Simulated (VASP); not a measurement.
IrO2 (rutile) is relaxed at rising pressure, each step from the one before. Symmetry mostly holds the structure type, and other phases were not tried. The k-mesh is the same at every pressure.

Consider the following.

IrO₂ is modelled in the tetragonal space group P4₂/mnm (No. 136), the rutile structure, Pearson symbol tP6. Conventional cell: a = b = 4.541 Å, c = 3.186 Å, α = β = γ = 90.00°. Ir on 2a sees 6 O at 1.980–2.013 Å (octahedral). O on 4f sees 3 Ir at 1.980–2.013 Å (trigonal planar). (Neighbours: up to the widest gap in distance over summed covalent radii, below 1.35, at either atom; cation-cation and far metal-metal contacts left out.)

Computed with PBE GGA, VASP's PBE PAW potentials (set 64) (plane waves; VASP 6.6.1). Settings: 620 eV cut-off, 7×7×10 Γ-centred mesh, first-order Methfessel-Paxton smearing of 0.10 eV, potentials Ir O.

Unless said otherwise, spin-orbit coupling is left out, though it shifts the bands of the heavy elements here.

```json
[
 {"P (GPa)": "0", "V (Å³/atom)": "10.95", "H − H(0) (eV/atom)": "0.000", "space group": "P4_2/mnm", "gap on the mesh (eV)": "0.00", "k-mesh": "7×7×10"},
 {"P (GPa)": "5", "V (Å³/atom)": "10.76", "H − H(0) (eV/atom)": "0.339", "space group": "P4_2/mnm", "gap on the mesh (eV)": "0.00", "k-mesh": "7×7×10"},
 {"P (GPa)": "10", "V (Å³/atom)": "10.58", "H − H(0) (eV/atom)": "0.672", "space group": "P4_2/mnm", "gap on the mesh (eV)": "0.00", "k-mesh": "7×7×10"},
 {"P (GPa)": "20", "V (Å³/atom)": "___", "H − H(0) (eV/atom)": "___", "space group": "P4_2/mnm", "gap on the mesh (eV)": "0.00", "k-mesh": "7×7×10"},
 {"P (GPa)": "30", "V (Å³/atom)": "9.99", "H − H(0) (eV/atom)": "1.956", "space group": "P4_2/mnm", "gap on the mesh (eV)": "0.00", "k-mesh": "7×7×10"},
 {"P (GPa)": "45", "V (Å³/atom)": "___", "H − H(0) (eV/atom)": "___", "space group": "P4_2/mnm", "gap on the mesh (eV)": "0.00", "k-mesh": "7×7×10"}
]
```

Task: What belongs in the gaps?

Result: 
- 45, V (Å³/atom): 9.65
- 45, H − H(0) (eV/atom): 2.876
- 20, V (Å³/atom): 10.26
- 20, H − H(0) (eV/atom): 1.323

Pressures at which the relaxation failed are left out.

The compound is IrO2 in the rutile structure.
